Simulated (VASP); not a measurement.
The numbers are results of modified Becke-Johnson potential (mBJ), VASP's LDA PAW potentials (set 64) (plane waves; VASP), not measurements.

A VASP calculation is set up with these files.

KPOINTS_OPT:
```
k-points along high-symmetry lines
15
Line-mode
Reciprocal
  0.000000   0.000000   0.000000 ! GAMMA
  0.500000   0.500000   0.000000 ! S

  0.000000   0.000000   0.000000 ! GAMMA
  0.000000   0.000000   0.500000 ! Z

  0.000000   0.000000   0.000000 ! GAMMA
  0.500000   0.000000   0.000000 ! X

  0.000000   0.000000   0.000000 ! GAMMA
  0.000000   0.500000   0.000000 ! Y

  0.000000   0.000000   0.000000 ! GAMMA
  0.500000   0.000000   0.500000 ! U

  0.000000   0.000000   0.000000 ! GAMMA
  0.000000   0.500000   0.500000 ! T

  0.500000   0.500000   0.000000 ! S
  0.500000   0.500000   0.500000 ! R

  0.000000   0.000000   0.500000 ! Z
  0.500000   0.500000   0.500000 ! R
```

**INCAR**
```
ALGO  =  Normal
EDIFF  =  1E-6
ENCUT  =  400
ISIF  =  0
ISMEAR  =  0
LASPH  =  .TRUE.
LCHARG  =  .FALSE.
LMAXMIX  =  4
LMIXTAU  =  .TRUE.
LORBIT  =  11
LREAL  =  .FALSE.
LWAVE  =  .FALSE.
METAGGA  =  MBJ
NELM  =  200
PREC  =  Accurate
SIGMA  =  0.05
SYSTEM  =  Sn
```

File KPOINTS:
```
Automatic mesh
0
Gamma
5 5 4
0 0 0
```

POSCAR:
```
Sn
1
    4.6639329428     0.0000000000     0.0000000000
    0.0000000000     4.6639329428     0.0000000000
    0.0000000000     0.0000000000     6.3043583405
Sn
4
Direct
  0.0000000000   0.0000000000   0.0000000000
  0.5000000000   0.0000000000   0.2500000000
  0.5000000000   0.5000000000   0.5000000000
  0.0000000000   0.5000000000   0.7500000000
```

POTCAR, in this order: Sn_d (LDA.64 set). Program: vasp_std. Read from the step before: WAVECAR.

The resulting files:

### OUTCAR
```
 ion  position               nearest neighbor table
   1  0.000  0.000  0.000-   2 2.81   4 2.81   4 2.81   2 2.81
   2  0.500  0.000  0.250-   1 2.81   3 2.81   3 2.81   1 2.81
   3  0.500  0.500  0.500-   2 2.81   4 2.81   2 2.81   4 2.81
   4  0.000  0.500  0.750-   1 2.81   3 2.81   1 2.81   3 2.81
  LATTYP: Found a simple tetragonal cell.
 ALAT       =     4.6639329428
 C/A-ratio  =     1.3517257683
 Subroutine PRICEL returns following result:
  LATTYP: Found a body centered tetragonal cell.
 ALAT       =     4.6639329428
 C/A-ratio  =     1.3517257683
 Subroutine GETGRP returns: Found 16 space group operations
The static configuration has the point symmetry D_2d.
 The point group associated with its full space group is D_4h.
The dynamic configuration has the point symmetry D_2d.
 Subroutine INISYM returns: Found 16 space group operations
 Subroutine IBZKPT returns following result:
 Found     18 irreducible k-points:

 Following reciprocal coordinates:
            Coordinates               Weight
  0.000000  0.000000  0.000000      1.000000
  0.200000  0.000000  0.000000      4.000000
  0.400000  0.000000  0.000000      4.000000
...
```

### OSZICAR
```
       N       E                     dE             d eps       ncg     rms          rms(c)
DAV:   1    -0.316810456433E+03   -0.31681E+03   -0.33648E+00  1600   0.210E+01    0.175E+00
DAV:   2    -0.317029136134E+03   -0.21868E+00   -0.15757E+00  1188   0.749E+00    0.222E+00
DAV:   3    -0.316890573342E+03    0.13856E+00   -0.96148E-02  1779   0.177E+00    0.211E+00
DAV:   4    -0.315905398324E+03    0.98518E+00   -0.87515E-01  1358   0.753E+00    0.535E-01
DAV:   5    -0.315925013633E+03   -0.19615E-01   -0.62537E-01  1308   0.626E+00    0.487E-01
DAV:   6    -0.315604523176E+03    0.32049E+00   -0.13440E-01  1197   0.316E+00    0.301E-01
DAV:   7    -0.315625862277E+03   -0.21339E-01   -0.44252E-03  1192   0.571E-01    0.234E-01
DAV:   8    -0.315619200476E+03    0.66618E-02   -0.21288E-04  2074   0.751E-02    0.231E-01
DAV:   9    -0.315614216532E+03    0.49839E-02   -0.64871E-05  1285   0.705E-02    0.244E-01
DAV:  10    -0.315622910677E+03   -0.86941E-02   -0.67298E-03  1401   0.856E-01    0.756E-02
DAV:  11    -0.315598201077E+03    0.24710E-01   -0.14719E-03  1190   0.291E-01    0.598E-02
DAV:  12    -0.315594833404E+03    0.33677E-02   -0.16061E-04  1498   0.816E-02    0.654E-02
DAV:  13    -0.315626252448E+03   -0.31419E-01   -0.59746E-04  1443   0.225E-01    0.108E-01
DAV:  14    -0.315599259419E+03    0.26993E-01   -0.51215E-04  1199   0.929E-02    0.617E-02
DAV:  15    -0.315581082725E+03    0.18177E-01   -0.51323E-04  1263   0.181E-01    0.133E-02
DAV:  16    -0.315585342197E+03   -0.42595E-02   -0.48635E-05  1404   0.401E-02    0.568E-03
DAV:  17    -0.315583506292E+03    0.18359E-02   -0.11009E-05  1569   0.324E-02    0.735E-03
DAV:  18    -0.315585899533E+03   -0.23932E-02   -0.98929E-07   740   0.693E-03    0.496E-03
DAV:  19    -0.315589679427E+03   -0.37799E-02   -0.60313E-06   999   0.175E-02    0.504E-03
DAV:  20    -0.315589341385E+03    0.33804E-03   -0.47581E-07   630   0.661E-03    0.402E-03
DAV:  21    -0.315589386175E+03   -0.44791E-04   -0.10494E-07   625   0.223E-03    0.396E-03
DAV:  22    -0.315588238690E+03    0.11475E-02   -0.74782E-07   650   0.118E-02    0.862E-04
DAV:  23    -0.315588222741E+03    0.15949E-04   -0.37430E-07   744   0.571E-03    0.236E-04
DAV:  24    -0.315588209826E+03    0.12916E-04   -0.86507E-08   618   0.227E-03    0.185E-04
DAV:  25    -0.315588233319E+03   -0.23493E-04   -0.37834E-08   618   0.140E-03    0.143E-04
DAV:  26    -0.315588199459E+03    0.33860E-04   -0.20138E-08   618   0.839E-04    0.176E-04
DAV:  27    -0.315588232860E+03   -0.33402E-04   -0.10941E-08   618   0.669E-04    0.137E-04
DAV:  28    -0.315588257445E+03   -0.24584E-04   -0.64986E-09   618   0.481E-04    0.108E-04
DAV:  29    -0.315588286725E+03   -0.29281E-04   -0.42101E-09   618   0.357E-04    0.541E-05
DAV:  30    -0.315588315113E+03   -0.28387E-04   -0.26039E-09   618   0.312E-04    0.327E-05
DAV:  31    -0.315588323231E+03   -0.81181E-05   -0.14876E-09   618   0.212E-04    0.225E-05
DAV:  32    -0.315588326098E+03   -0.28675E-05   -0.10119E-09   618   0.162E-04    0.155E-05
DAV:  33    -0.315588332024E+03   -0.59258E-05   -0.67237E-10   618   0.150E-04    0.616E-06
DAV:  34    -0.315588334468E+03   -0.24435E-05   -0.48624E-10   618   0.126E-04    0.138E-05
DAV:  35    -0.315588337944E+03   -0.34761E-05   -0.30158E-10   618   0.918E-05    0.103E-05
DAV:  36    -0.315588341900E+03   -0.39564E-05   -0.17854E-10   618   0.684E-05    0.633E-06
DAV:  37    -0.315588342725E+03   -0.82481E-06   -0.11596E-10   618   0.533E-05
   1 F= -.31558834E+03 E0= -.31558834E+03  d E =-.552944E-07
       N       E                     dE             ncg
       N       E                     dE             ncg
       N       E                     dE             ncg
       N       E                     dE             ncg
       N       E                     dE             ncg
       N       E                     dE             ncg
       N       E                     dE             ncg
```

OUTCAR:
```
------------------------ aborting loop because EDIFF is reached ----------------------------------------
  volume of cell :      137.13
      direct lattice vectors                 reciprocal lattice vectors
     4.663932943  0.000000000  0.000000000     0.214411316  0.000000000  0.000000000
     0.000000000  4.663932943  0.000000000     0.000000000  0.214411316  0.000000000
     0.000000000  0.000000000  6.304358341     0.000000000  0.000000000  0.158620425
 POSITION                                       TOTAL-FORCE (eV/Angst)
 -----------------------------------------------------------------------------------
      0.00000      0.00000      0.00000        -0.000000     -0.000000     -0.000000
      2.33197      0.00000      1.57609         0.000000      0.000000      0.000000
      2.33197      2.33197      3.15218        -0.000000     -0.000000     -0.000000
      0.00000      2.33197      4.72827         0.000000      0.000000     -0.000000
 -----------------------------------------------------------------------------------
    total drift:                                0.000000      0.000000      0.000000
  FREE ENERGIE OF THE ION-ELECTRON SYSTEM (eV)
  ---------------------------------------------------
  free  energy   TOTEN  =      -315.5883427249 eV

  energy  without entropy=     -315.5883426696  energy(sigma->0) =     -315.58834270

     CMBJ =    1.0000

     CMBJA=   -0.0120

     CMBJB=    1.0230

     CMBJE=    0.5000

    CMBJ =    1.1965

 total charge

# of ion       s       p       d       tot
------------------------------------------
    1        1.048   1.253   9.961  12.261
    2        1.048   1.253   9.961  12.261
    3        1.048   1.253   9.961  12.261
    4        1.048   1.253   9.961  12.261
--------------------------------------------------
tot          4.190   5.010  39.845  49.045
```
(Selected blocks of OUTCAR.)

OUTCAR:
```
 val. band max:        5.5799306919   @ k =   0.0000   0.0000   0.0000

 cond. band min:       5.8893494694   @ k =   0.0000   0.0000   0.0000


 Fermi energy:         5.7373082480

 k-point     1 :       0.0000    0.0000    0.0000
  band No.  band energies     occupation
      1     -16.6467      2.00000
      2     -16.6467      2.00000
      3     -16.6168      2.00000
      4     -16.6032      2.00000
      5     -16.6032      2.00000
      6     -16.5210      2.00000
      7     -16.5157      2.00000
      8     -16.5007      2.00000
      9     -16.5007      2.00000
     10     -16.3598      2.00000
     11     -16.3598      2.00000
     12     -16.3206      2.00000
     13     -16.3206      2.00000
     14     -16.2644      2.00000
     15     -16.2644      2.00000
     16     -16.2370      2.00000
     17     -16.2344      2.00000
     18     -16.2084      2.00000
     19     -16.1981      2.00000
     20     -16.1981      2.00000
     21      -4.8242      2.00000
     22      -1.6343      2.00000
     23      -1.6342      2.00000
     24       3.0630      2.00000
     25       3.0630      2.00000
     26       5.3965      2.00000
     27       5.5799      1.99999
     28       5.5799      1.99999
     29       5.8893      0.00002
     30       6.6270      0.00000
     31       6.6271      0.00000
     32       7.8043      0.00000
     33       7.9706      0.00000

 k-point     2 :       0.2000    0.0000    0.0000
  band No.  band energies     occupation
      1     -16.6675      2.00000
      2     -16.6467      2.00000
      3     -16.6282      2.00000
      4     -16.6173      2.00000
      5     -16.6014      2.00000
      6     -16.5029      2.00000
      7     -16.5020      2.00000
      8     -16.4914      2.00000
      9     -16.4450      2.00000
     10     -16.3762      2.00000
     11     -16.3710      2.00000
     12     -16.3546      2.00000
     13     -16.3208      2.00000
     14     -16.2884      2.00000
     15     -16.2814      2.00000
...
```

mBJ is a potential without an energy functional, so only the levels count. Unless said otherwise, spin-orbit coupling is left out, though it shifts the bands of the heavy elements here.

The compound is Sn in the diamond structure, grey tin, stable below 13 °C. This cell is stretched in the plane and shortened along c. Its c/a of 1.352 lies well below the √2 of the cubic structure, a much stronger distortion than an in-plane strain of 1 % alone would bring.

The band edges printed above come from the coarse 5 × 5 × 4 mesh alone and don't give the gap: along the line from Γ to X, close to Γ, the bands come within 0.03 eV of each other.
